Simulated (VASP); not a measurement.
**Au (space group Im-3m): computed properties**

These are r2SCAN meta-GGA, VASP's PBE PAW potentials (set 64) (plane waves; VASP 6.6.1) values and carry that method's errors.

```
Property                                                                                               Result
----------------------------------  -------------------------------------------------------------------------
space group                                                                                       Im-3m (229)
cell                                a = 3.275 Å, b = 3.275 Å, c = 3.275 Å, α = 90.00°, β = 90.00°, γ = 90.00°
volume per atom                                                                                17.56 Å^3/atom
band gap (over mesh and band path)                                   none (metal, semimetal or under 0.01 eV)
band gap with spin-orbit coupling                                                             none (metallic)
density                                                                                           18.62 g/cm³
```

```
CELL_PARAMETERS angstrom
     -1.63749     1.63749     1.63749
      1.63749    -1.63749     1.63749
      1.63749     1.63749    -1.63749
ATOMIC_POSITIONS crystal
  Au 0.00000 0.00000 0.00000
```

Unless said otherwise, spin-orbit coupling is left out, though it shifts the bands of the heavy elements here.

The structure comes from a computed database's Au entry (Im-3m); it is body-centred cubic, whereas gold at ambient conditions is face-centred cubic, so these values aren't those of ordinary gold. It was relaxed first. Symmetry was kept, so distortions that lower it aren't found.
